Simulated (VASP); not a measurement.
# HfC with r2SCAN + rVV10: from relaxation to properties, part 4 of 6

Aim: relax HfC, then compute properties on the relaxed cell. The start is a cell from a database of measured crystal structures.

VASP 6.6.1; r2SCAN with rVV10; plane waves and PAW (Hf_pv, C).

So far. Step 5 (Bands along the symmetry lines (r2SCAN + rVV10)): There is no gap at this level. Step 6 (Density of states (r2SCAN + rVV10)): The finer mesh and the other smearing move the Fermi level by -0.05 eV from the 10×10×10 run, one measure of the sampling error in the zero of the bands above. Of the states within 0.3 eV of the Fermi level, the largest shares in the PAW spheres are C p 30 %, Hf d 23 % and Hf p 11 %. The rest lies in smaller channels or between the spheres.

The database entry behind the starting cell differs from later determinations by our own check (about 0.2 % long), so it need not match the best structure at ambient conditions.

**7. Volume scan with r2SCAN + rVV10**

An equation of state needs energies on both sides of the minimum, all on one mesh and cutoff.

INCAR reads:

```
SYSTEM = HfC
PREC = Accurate
ENCUT = 520
EDIFF = 1E-06
NELM = 100
ISMEAR = 0
SIGMA = 0.05
LREAL = .FALSE.
ALGO = Normal
METAGGA = R2SCAN
LUSE_VDW = .TRUE.
IVDW_NL = 2
BPARAM = 11.95
CPARAM = 0.0093
LASPH = .TRUE.
NBANDS = 13
LORBIT = 11
LWAVE = .FALSE.
LCHARG = .FALSE.
KPAR = 2
ISIF = 2
```

POSCAR reads:

```
HfC
1.0
    0.0000000000      2.2670357781      2.2670357781
    2.2670357781      0.0000000000      2.2670357781
    2.2670357781      2.2670357781      0.0000000000
Hf C
1 1
Direct
    0.5000000000      0.5000000000      0.5000000000
    0.0000000000      0.0000000000      0.0000000000
```

KPOINTS reads:

```
Automatic mesh
0
Gamma
10 10 10
0 0 0
```

Potentials, in the order of the species: Hf_pv and C (PBE family, release 64).

Launch:

```bash
mpirun -np 2 vasp_std
```

The log of the run:

```text
[... set-up lines as in an earlier step ...]
 entering main loop
       N       E                     dE             d eps       ncg     rms          rms(c)
Total rVV10 correction in eV:      0.1785768    15.3039170
Total rVV10 correction in eV:      0.1785768    15.3039170
DAV:   1    -0.156890873497E+02   -0.15689E+02   -0.82759E+03  1222   0.110E+03
DAV:   2    -0.612853256602E+02   -0.45596E+02   -0.42725E+02  1534   0.214E+02
DAV:   3    -0.628018888264E+02   -0.15166E+01   -0.15096E+01  1550   0.282E+01
DAV:   4    -0.628102997707E+02   -0.84109E-02   -0.84097E-02  1357   0.248E+00
DAV:   5    -0.628103624654E+02   -0.62695E-04   -0.62694E-04  1545   0.194E-01    0.712E+01
Total rVV10 correction in eV:      0.1878767    15.3039168
Total rVV10 correction in eV:      0.1878767    15.3039168
DAV:   6    -0.569368067322E+02    0.58736E+01   -0.86261E+00  1367   0.189E+01    0.462E+01
Total rVV10 correction in eV:      0.1845654    15.3039169
Total rVV10 correction in eV:      0.1845654    15.3039169
DAV:   7    -0.570579020259E+02   -0.12110E+00   -0.47654E-01  1447   0.592E+00    0.200E+01
Total rVV10 correction in eV:      0.1840544    15.3039169
Total rVV10 correction in eV:      0.1840544    15.3039169
DAV:   8    -0.570667777347E+02   -0.88757E-02   -0.19026E-02  1492   0.121E+00    0.304E+00
Total rVV10 correction in eV:      0.1848264    15.3039169
Total rVV10 correction in eV:      0.1848264    15.3039169
DAV:   9    -0.570654334035E+02    0.13443E-02   -0.20493E-03  1497   0.330E-01    0.137E+00
Total rVV10 correction in eV:      0.1852745    15.3039169
Total rVV10 correction in eV:      0.1852745    15.3039169
DAV:  10    -0.570656822936E+02   -0.24889E-03   -0.56516E-04  1398   0.214E-01    0.306E-01
Total rVV10 correction in eV:      0.1852911    15.3039169
Total rVV10 correction in eV:      0.1852911    15.3039169
DAV:  11    -0.570656807813E+02    0.15122E-05   -0.14134E-05  1595   0.376E-02    0.229E-01
Total rVV10 correction in eV:      0.1852647    15.3039169
Total rVV10 correction in eV:      0.1852647    15.3039169
DAV:  12    -0.570656708360E+02    0.99454E-05   -0.13385E-05  1422   0.311E-02    0.275E-02
Total rVV10 correction in eV:      0.1852691    15.3039169
Total rVV10 correction in eV:      0.1852691    15.3039169
DAV:  13    -0.570656711723E+02   -0.33633E-06   -0.79897E-07   881   0.815E-03
Total rVV10 correction in eV:      0.1852745    15.3039169
Total rVV10 correction in eV:      0.1852745    15.3039169
Total rVV10 correction in eV:      0.1852764    15.3039169
Total rVV10 correction in eV:      0.1852764    15.3039169
   1 F= -.57065671E+02 E0= -.57065536E+02  d E =-.270071E-03
```

Run time: 44 s. Hardware: 2 MPI ranks of Intel Xeon Platinum 8488C (Sapphire Rapids), shared host; peak memory 0.42 GiB.

From OUTCAR (step 7):

```text
   ENCUT  =  520.0 eV  38.22 Ry    6.18 a.u.   5.96  5.96  5.96*2*pi/ulx,y,z

   NELECT =      14.0000    total number of electrons

 E-fermi :   6.4914

 k-point     1 :       0.0000    0.0000    0.0000
  band No.  band energies     occupation
      1     -23.8663      2.00000
      2     -23.8663      2.00000
      3     -23.8663      2.00000
      4      -6.9513      2.00000
      5       7.5328      0.00000
      6       7.5328      0.00000
      7       7.5328      0.00000
      8       8.1293      0.00000
      9       8.1293      0.00000
    ...

  Total        2.5959956      2.5959956      2.5959956      0.0000000      0.0000000      0.0000000
  in kB      178.4881609    178.4881609    178.4881609      0.0000000      0.0000000      0.0000000
  external PRESSURE =     178.4881609 kB  Pullay stress =       0.0000000 kB

 POSITION                                       TOTAL-FORCE (eV/Angst)
 -----------------------------------------------------------------------------------
      2.26704      2.26704      2.26704        -0.000000     -0.000000     -0.000000
      0.00000      0.00000      0.00000         0.000000      0.000000      0.000000
 -----------------------------------------------------------------------------------
    total drift:                                0.000000     -0.000000      0.000000

  FREE ENERGIE OF THE ION-ELECTRON SYSTEM (eV)
  ---------------------------------------------------
  free  energy   TOTEN  =       -57.0656711723 eV

  energy  without entropy=      -57.0654011012  energy(sigma->0) =      -57.06553614

[... 4 parts as in an earlier step ...]

[... 12 further parts left out ...]
```

The scan keeps the cell's shape and the fractional positions fixed.

Numbers from this step:

- SCF cycles: 13
- bands: 13
- irreducible k-points: 47
- free energy (TOTEN): -57.0657 eV
- energy at zero smearing: -57.0655 eV
- Fermi energy: 6.491 eV
- pressure: 17.85 GPa

The pressure here is 17.85 GPa.

**8. Volume scan with r2SCAN + rVV10 (run 2)**

INCAR is that of step 7.

POSCAR reads:

```
HfC
1.0
    0.0000000000      2.2830013448      2.2830013448
    2.2830013448      0.0000000000      2.2830013448
    2.2830013448      2.2830013448      0.0000000000
Hf C
1 1
Direct
    0.5000000000      0.5000000000      0.5000000000
    0.0000000000      0.0000000000      0.0000000000
```

KPOINTS is that of step 7.

Launch:

```bash
mpirun -np 2 vasp_std
```

The log of the run:

```text
[... set-up lines as in an earlier step ...]
 entering main loop
       N       E                     dE             d eps       ncg     rms          rms(c)
Total rVV10 correction in eV:      0.1824359    15.3039170
Total rVV10 correction in eV:      0.1824359    15.3039170
DAV:   1    -0.160852351287E+02   -0.16085E+02   -0.81060E+03  1222   0.110E+03
DAV:   2    -0.614113098325E+02   -0.45326E+02   -0.42177E+02  1518   0.212E+02
DAV:   3    -0.628758914476E+02   -0.14646E+01   -0.14536E+01  1517   0.278E+01
DAV:   4    -0.628838579297E+02   -0.79665E-02   -0.79652E-02  1362   0.248E+00
DAV:   5    -0.628839201237E+02   -0.62194E-04   -0.62193E-04  1551   0.198E-01    0.686E+01
Total rVV10 correction in eV:      0.1917181    15.3039169
Total rVV10 correction in eV:      0.1917181    15.3039169
DAV:   6    -0.569752809830E+02    0.59086E+01   -0.88686E+00  1382   0.189E+01    0.446E+01
Total rVV10 correction in eV:      0.1880724    15.3039170
Total rVV10 correction in eV:      0.1880724    15.3039170
DAV:   7    -0.571019708798E+02   -0.12669E+00   -0.52139E-01  1422   0.594E+00    0.203E+01
Total rVV10 correction in eV:      0.1874042    15.3039170
Total rVV10 correction in eV:      0.1874042    15.3039170
DAV:   8    -0.571117721327E+02   -0.98013E-02   -0.21279E-02  1522   0.129E+00    0.336E+00
Total rVV10 correction in eV:      0.1882147    15.3039170
Total rVV10 correction in eV:      0.1882147    15.3039170
DAV:   9    -0.571104022518E+02    0.13699E-02   -0.26294E-03  1467   0.368E-01    0.146E+00
Total rVV10 correction in eV:      0.1886592    15.3039170
Total rVV10 correction in eV:      0.1886592    15.3039170
DAV:  10    -0.571106032069E+02   -0.20096E-03   -0.60649E-04  1388   0.219E-01    0.294E-01
Total rVV10 correction in eV:      0.1886873    15.3039170
Total rVV10 correction in eV:      0.1886873    15.3039170
DAV:  11    -0.571106051341E+02   -0.19272E-05   -0.18382E-05  1605   0.408E-02    0.253E-01
Total rVV10 correction in eV:      0.1886554    15.3039170
Total rVV10 correction in eV:      0.1886554    15.3039170
DAV:  12    -0.571105999416E+02    0.51925E-05   -0.14520E-05  1417   0.319E-02    0.144E-02
Total rVV10 correction in eV:      0.1886579    15.3039170
Total rVV10 correction in eV:      0.1886579    15.3039170
DAV:  13    -0.571105999842E+02   -0.42634E-07   -0.78501E-07   831   0.811E-03
Total rVV10 correction in eV:      0.1886635    15.3039170
Total rVV10 correction in eV:      0.1886635    15.3039170
Total rVV10 correction in eV:      0.1886656    15.3039170
Total rVV10 correction in eV:      0.1886656    15.3039170
   1 F= -.57110600E+02 E0= -.57110520E+02  d E =-.160557E-03
```

Wall time 57 s (2 MPI ranks); peak memory 0.42 GiB.

OUTCAR, selected parts (step 8):

```text
   ENCUT  =  520.0 eV  38.22 Ry    6.18 a.u.   6.00  6.00  6.00*2*pi/ulx,y,z

   NELECT =      14.0000    total number of electrons

 E-fermi :   6.3476

 k-point     1 :       0.0000    0.0000    0.0000
  band No.  band energies     occupation
      1     -24.1406      2.00000
      2     -24.1406      2.00000
      3     -24.1406      2.00000
      4      -7.0106      2.00000
      5       7.3535      0.00000
      6       7.3535      0.00000
      7       7.3535      0.00000
      8       7.9571      0.00000
      9       7.9571      0.00000
    ...

  Total        1.6736613      1.6736613      1.6736613      0.0000000      0.0000000      0.0000000
  in kB      112.6755411    112.6755411    112.6755411      0.0000000      0.0000000      0.0000000
  external PRESSURE =     112.6755411 kB  Pullay stress =       0.0000000 kB

 POSITION                                       TOTAL-FORCE (eV/Angst)
 -----------------------------------------------------------------------------------
      2.28300      2.28300      2.28300         0.000000      0.000000      0.000000
      0.00000      0.00000      0.00000        -0.000000     -0.000000     -0.000000
 -----------------------------------------------------------------------------------
    total drift:                                0.000000     -0.000000      0.000000

  FREE ENERGIE OF THE ION-ELECTRON SYSTEM (eV)
  ---------------------------------------------------
  free  energy   TOTEN  =       -57.1105999842 eV

  energy  without entropy=      -57.1104394275  energy(sigma->0) =      -57.11051971

[... 4 parts as in an earlier step ...]

[... 12 further parts left out ...]
```

Numbers from this step:

```yaml
free_energy_toten: -57.1106 eV
energy_at_zero_smearing: -57.1105 eV
fermi_energy: 6.348 eV
pressure: 11.27 GPa
```

The pressure falls from 17.85 to 11.27 GPa.

The run ends at a pressure of 11.27 GPa.

**9. Volume scan with r2SCAN + rVV10 (run 3)**

INCAR is that of step 8.

POSCAR reads:

```
HfC
1.0
    0.0000000000      2.2987466792      2.2987466792
    2.2987466792      0.0000000000      2.2987466792
    2.2987466792      2.2987466792      0.0000000000
Hf C
1 1
Direct
    0.5000000000      0.5000000000      0.5000000000
    0.0000000000      0.0000000000      0.0000000000
```

KPOINTS is that of step 8.

Launch:

```bash
mpirun -np 2 vasp_std
```

The log of the run:

```text
[... set-up lines as in an earlier step ...]
 entering main loop
       N       E                     dE             d eps       ncg     rms          rms(c)
Total rVV10 correction in eV:      0.1862355    15.3039170
Total rVV10 correction in eV:      0.1862355    15.3039170
DAV:   1    -0.155476034313E+02   -0.15548E+02   -0.82052E+03  1222   0.110E+03
DAV:   2    -0.613896131549E+02   -0.45842E+02   -0.43236E+02  1542   0.213E+02
DAV:   3    -0.629304935968E+02   -0.15409E+01   -0.15291E+01  1525   0.284E+01
DAV:   4    -0.629394524621E+02   -0.89589E-02   -0.89574E-02  1365   0.258E+00
DAV:   5    -0.629395272723E+02   -0.74810E-04   -0.74810E-04  1531   0.209E-01    0.662E+01
Total rVV10 correction in eV:      0.1954729    15.3039171
Total rVV10 correction in eV:      0.1954729    15.3039171
DAV:   6    -0.569977976988E+02    0.59417E+01   -0.90202E+00  1387   0.189E+01    0.432E+01
Total rVV10 correction in eV:      0.1914900    15.3039171
Total rVV10 correction in eV:      0.1914900    15.3039171
DAV:   7    -0.571268441975E+02   -0.12905E+00   -0.53058E-01  1422   0.594E+00    0.204E+01
[...]
Total rVV10 correction in eV:      0.1915265    15.3039171
Total rVV10 correction in eV:      0.1915265    15.3039171
DAV:   9    -0.571361231094E+02    0.13489E-02   -0.30920E-03  1457   0.404E-01    0.151E+00
Total rVV10 correction in eV:      0.1919744    15.3039171
Total rVV10 correction in eV:      0.1919744    15.3039171
DAV:  10    -0.571362799135E+02   -0.15680E-03   -0.65119E-04  1386   0.225E-01    0.300E-01
Total rVV10 correction in eV:      0.1920098    15.3039171
Total rVV10 correction in eV:      0.1920098    15.3039171
DAV:  11    -0.571362815110E+02   -0.15975E-05   -0.19590E-05  1570   0.433E-02    0.275E-01
Total rVV10 correction in eV:      0.1919731    15.3039171
Total rVV10 correction in eV:      0.1919731    15.3039171
DAV:  12    -0.571362808978E+02    0.61318E-06   -0.15405E-05  1432   0.327E-02    0.682E-03
Total rVV10 correction in eV:      0.1919749    15.3039171
Total rVV10 correction in eV:      0.1919749    15.3039171
DAV:  13    -0.571362810153E+02   -0.11754E-06   -0.72613E-07   796   0.795E-03
Total rVV10 correction in eV:      0.1919804    15.3039171
Total rVV10 correction in eV:      0.1919804    15.3039171
Total rVV10 correction in eV:      0.1919825    15.3039171
Total rVV10 correction in eV:      0.1919825    15.3039171
   1 F= -.57136281E+02 E0= -.57136236E+02  d E =-.902456E-04
```

It took 56 s on 2 MPI ranks; peak memory 0.43 GiB.

OUTCAR, selected parts (step 9):

```text
  Total        0.8053567      0.8053567      0.8053567      0.0000000     -0.0000000     -0.0000000
  in kB       53.1123480     53.1123480     53.1123480      0.0000000     -0.0000000     -0.0000000
  external PRESSURE =      53.1123480 kB  Pullay stress =       0.0000000 kB

 POSITION                                       TOTAL-FORCE (eV/Angst)
 -----------------------------------------------------------------------------------
      2.29875      2.29875      2.29875         0.000000     -0.000000      0.000000
      0.00000      0.00000      0.00000        -0.000000      0.000000     -0.000000
 -----------------------------------------------------------------------------------
    total drift:                                0.000000     -0.000000      0.000000

  FREE ENERGIE OF THE ION-ELECTRON SYSTEM (eV)
  ---------------------------------------------------
  free  energy   TOTEN  =       -57.1362810153 eV

  energy  without entropy=      -57.1361907697  energy(sigma->0) =      -57.13623589

[... 1 part as in an earlier step ...]

[... 2 further parts left out ...]
[key lines of the parts left out:]
E-fermi :   6.2080
```

The pressure falls from 11.27 to 5.31 GPa.

The run ends at a pressure of 5.31 GPa.

**10. Volume scan with r2SCAN + rVV10 (run 4)**

INCAR is that of step 9.

POSCAR reads:

```
HfC
1.0
    0.0000000000      2.3142792225      2.3142792225
    2.3142792225      0.0000000000      2.3142792225
    2.3142792225      2.3142792225      0.0000000000
Hf C
1 1
Direct
    0.5000000000      0.5000000000      0.5000000000
    0.0000000000      0.0000000000      0.0000000000
```

KPOINTS is that of step 9.

Launch:

```bash
mpirun -np 2 vasp_std
```

The log of the run:

```text
[... set-up lines as in an earlier step ...]
 entering main loop
       N       E                     dE             d eps       ncg     rms          rms(c)
Total rVV10 correction in eV:      0.1899762    15.3039170
Total rVV10 correction in eV:      0.1899762    15.3039170
[... 5 cycles as in an earlier step ...]
Total rVV10 correction in eV:      0.1991565    15.3039171
Total rVV10 correction in eV:      0.1991565    15.3039171
[... 1 cycle as in an earlier step ...]
Total rVV10 correction in eV:      0.1948545    15.3039171
Total rVV10 correction in eV:      0.1948545    15.3039171
[... 1 cycle as in an earlier step ...]
Total rVV10 correction in eV:      0.1938908    15.3039171
Total rVV10 correction in eV:      0.1938908    15.3039171
[... 1 cycle as in an earlier step ...]
Total rVV10 correction in eV:      0.1947756    15.3039171
Total rVV10 correction in eV:      0.1947756    15.3039171
[... 1 cycle as in an earlier step ...]
Total rVV10 correction in eV:      0.1952287    15.3039171
Total rVV10 correction in eV:      0.1952287    15.3039171
[... 1 cycle as in an earlier step ...]
Total rVV10 correction in eV:      0.1952633    15.3039171
Total rVV10 correction in eV:      0.1952633    15.3039171
[... 1 cycle as in an earlier step ...]
Total rVV10 correction in eV:      0.1952239    15.3039171
Total rVV10 correction in eV:      0.1952239    15.3039171
[... 1 cycle as in an earlier step ...]
Total rVV10 correction in eV:      0.1952251    15.3039171
Total rVV10 correction in eV:      0.1952251    15.3039171
[... 1 cycle as in an earlier step ...]
Total rVV10 correction in eV:      0.1952304    15.3039171
Total rVV10 correction in eV:      0.1952304    15.3039171
Total rVV10 correction in eV:      0.1952325    15.3039171
Total rVV10 correction in eV:      0.1952325    15.3039171
   1 F= -.57144494E+02 E0= -.57144468E+02  d E =-.537037E-04
```

It took 46 s on 2 MPI ranks; peak memory 0.42 GiB; 91 s of CPU time.

OUTCAR, selected parts (step 10):

```text
[... 6 parts as in an earlier step ...]

[... 1 further part left out ...]
[key lines of the parts left out:]
E-fermi :   6.0710
```

The pressure falls from 5.31 to -0.07 GPa, so it vanishes between these two volumes.

**11. Volume scan with r2SCAN + rVV10 (run 5)**

INCAR is that of step 10.

POSCAR reads:

```
HfC
1.0
    0.0000000000      2.3296060216      2.3296060216
    2.3296060216      0.0000000000      2.3296060216
    2.3296060216      2.3296060216      0.0000000000
Hf C
1 1
Direct
    0.5000000000      0.5000000000      0.5000000000
    0.0000000000      0.0000000000      0.0000000000
```

KPOINTS is that of step 10.

Launch:

```bash
mpirun -np 2 vasp_std
```

The log of the run:

```text
[... set-up lines as in an earlier step ...]
 entering main loop
       N       E                     dE             d eps       ncg     rms          rms(c)
Total rVV10 correction in eV:      0.1936588    15.3039170
Total rVV10 correction in eV:      0.1936588    15.3039170
DAV:   1    -0.145932161152E+02   -0.14593E+02   -0.81004E+03  1222   0.110E+03
DAV:   2    -0.613236388927E+02   -0.46730E+02   -0.43754E+02  1566   0.213E+02
DAV:   3    -0.629922622001E+02   -0.16686E+01   -0.16549E+01  1502   0.294E+01
DAV:   4    -0.630030192595E+02   -0.10757E-01   -0.10756E-01  1395   0.276E+00
DAV:   5    -0.630031057190E+02   -0.86459E-04   -0.86458E-04  1498   0.224E-01    0.617E+01
Total rVV10 correction in eV:      0.2027768    15.3039170
Total rVV10 correction in eV:      0.2027768    15.3039170
DAV:   6    -0.569963006681E+02    0.60068E+01   -0.92633E+00  1382   0.189E+01    0.408E+01
Total rVV10 correction in eV:      0.1981716    15.3039171
Total rVV10 correction in eV:      0.1981716    15.3039171
DAV:   7    -0.571258343339E+02   -0.12953E+00   -0.51609E-01  1377   0.591E+00    0.205E+01
[...]
Total rVV10 correction in eV:      0.1979611    15.3039171
Total rVV10 correction in eV:      0.1979611    15.3039171
DAV:   9    -0.571368253400E+02    0.12729E-02   -0.39776E-03  1457   0.468E-01    0.153E+00
Total rVV10 correction in eV:      0.1984169    15.3039171
Total rVV10 correction in eV:      0.1984169    15.3039171
DAV:  10    -0.571369298296E+02   -0.10449E-03   -0.75328E-04  1384   0.236E-01    0.326E-01
Total rVV10 correction in eV:      0.1984510    15.3039171
Total rVV10 correction in eV:      0.1984510    15.3039171
DAV:  11    -0.571369297333E+02    0.96303E-07   -0.22408E-05  1548   0.461E-02    0.296E-01
Total rVV10 correction in eV:      0.1984111    15.3039171
Total rVV10 correction in eV:      0.1984111    15.3039171
DAV:  12    -0.571369353036E+02   -0.55703E-05   -0.18629E-05  1427   0.352E-02    0.536E-03
Total rVV10 correction in eV:      0.1984116    15.3039171
Total rVV10 correction in eV:      0.1984116    15.3039171
DAV:  13    -0.571369360450E+02   -0.74141E-06   -0.87045E-07   896   0.865E-03
Total rVV10 correction in eV:      0.1984167    15.3039171
Total rVV10 correction in eV:      0.1984167    15.3039171
Total rVV10 correction in eV:      0.1984188    15.3039171
Total rVV10 correction in eV:      0.1984188    15.3039171
   1 F= -.57136936E+02 E0= -.57136914E+02  d E =-.440828E-04
```

The job ended after 93 s (2 MPI ranks; peak memory 0.49 GiB; 3.1 min of CPU time).

OUTCAR, selected parts (step 11):

```text
  Total       -0.7786946     -0.7786946     -0.7786946      0.0000000      0.0000000     -0.0000000
  in kB      -49.3401332    -49.3401332    -49.3401332      0.0000000      0.0000000     -0.0000000
  external PRESSURE =     -49.3401332 kB  Pullay stress =       0.0000000 kB

 POSITION                                       TOTAL-FORCE (eV/Angst)
 -----------------------------------------------------------------------------------
      2.32961      2.32961      2.32961        -0.000000      0.000000      0.000000
      0.00000      0.00000      0.00000         0.000000     -0.000000     -0.000000
 -----------------------------------------------------------------------------------
    total drift:                                0.000000      0.000000      0.000000

  FREE ENERGIE OF THE ION-ELECTRON SYSTEM (eV)
  ---------------------------------------------------
  free  energy   TOTEN  =       -57.1369360450 eV

  energy  without entropy=      -57.1368919622  energy(sigma->0) =      -57.13691400

[... 1 part as in an earlier step ...]

[... 2 further parts left out ...]
[key lines of the parts left out:]
E-fermi :   5.9329
```

The pressure falls from -0.07 to -4.93 GPa.

The run ends at a pressure of -4.93 GPa.

[end of part 4 of 6]

[Lines on the potential files, build, host, timing and source positions are cut from VASP's logs without a mark.]

[Logs are printed without paths, hosts, clocks, repeated set-up lines and the standing remarks that a program may print on its own settings, such as how far it seeks lower states.]

[Hosts, paths, dates, database ids (printed as entryN), source tags and the programs' standing remarks are cut or masked in the printed files.]

[A measured line is paired with the nearest computed mode of its activity, which favours agreement.]

[In band tables of VASP the shares of atoms and orbitals are scaled to a sum of 1 inside the atoms' spheres.]
